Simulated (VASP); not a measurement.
VASP runs on AgPPt5 (space group P4/mmm) share one base input (PBEsol GGA, plane waves, VASP's PBE PAW potentials (set 64)) and change the settings named in each case.

**KPOINTS**
```
Automatic mesh
0
Gamma
6 6 3
0 0 0
```

### INCAR
```
SYSTEM = AgPPt5
PREC = Accurate; ENCUT = 300; LREAL = .FALSE.
LASPH = .TRUE.
EDIFF = 1E-6; NELM = 100; ALGO = Normal
LMAXMIX = 6
ISMEAR = 0; SIGMA = 0.2
GGA = PS
ISIF = 2
LWAVE = .FALSE.; LCHARG = .FALSE.
```

**POSCAR**
```
AgPPt5
1
    3.9630100000     0.0000000000     0.0000000000
    0.0000000000     3.9630100000     0.0000000000
    0.0000000000     0.0000000000     7.1180100000
Ag P Pt
1 1 5
Direct
  0.5000000000   0.5000000000   0.0000000000
  0.0000000000   0.0000000000   0.5000000000
  0.0000000000   0.0000000000   0.0000000000
  0.5000000000   0.0000000000   0.7029900000
  0.5000000000   0.0000000000   0.2970100000
  0.0000000000   0.5000000000   0.7029900000
  0.0000000000   0.5000000000   0.2970100000
```

POTCAR, in this order: Ag P Pt (PBE.64 set). Program: vasp_std.

Question: The input is changed, and against the base run the pressure decreases by 3.79 GPa; the largest force goes up by 0.028 eV/Å. Which change was made?
A) GGA_COMPAT = .FALSE., LNONCOLLINEAR = .TRUE., LSORBIT = .TRUE., MAGMOM = 0.0 0.0 0.0 0.0 0.0 0.0 0.0 0.0 0.0 0.0 0.0 0.0 0.0 0.0 0.0 0.0 0.0 0.0 0.0 0.0 0.0, program vasp_ncl
B) GGA removed, POTCAR Ag P Pt (LDA.64 set)
C) KPOINTS 1×1×1 Γ-centred mesh

Answer: B, GGA removed, POTCAR Ag P Pt (LDA.64 set)

At this cut-off the stress carries a Pulay error, which pulls relaxed volumes low.

The structure comes from a computed database's AgPPt5 entry (P4/mmm); how it stands against other phases isn't given here. The cell was not relaxed at this level, and it may have been scaled.
